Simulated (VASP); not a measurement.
Consider the following.

```yaml
crystal:
  lattice:
    - [2.92429, 0.00000, 0.00000]
    - [0.00000, 2.95657, 0.00000]
    - [0.00000, 0.00000, 2.96318]
  atoms:
    - { symbol: Zn, position: [0.50000, 0.50000, 0.50000] }
    - { symbol: Cu, position: [0.02313, 0.00000, 0.00000] }
```

Calculation: PBE GGA, VASP's PBE PAW potentials (set 64) (plane waves; VASP). Numerical set-up: 400 eV cut-off, 11×11×11 Γ-centred mesh, first-order Methfessel-Paxton smearing of 0.10 eV, potentials Zn Cu.

**Question.** Which forces act on the atoms, in eV/Å?

**Answer.** 
| atom | Fx | Fy | Fz |
|---|---|---|---|
| Zn1 | 0.324 | 0.000 | 0.000 |
| Cu2 | -0.324 | 0.000 | 0.000 |

**Question.** Give the stress tensor in GPa (positive for a compressed cell).

**Answer.** 
```
2.30  0.00  0.00
0.00  1.89  0.00
0.00  0.00  1.69
```
The pressure is its mean diagonal, 1.96 GPa.

The compound is CuZn in the CsCl type structure. The cell was not relaxed at this level, atoms are displaced from their ideal sites. The electron count is odd and the run is not spin-polarised, which forces a metal.
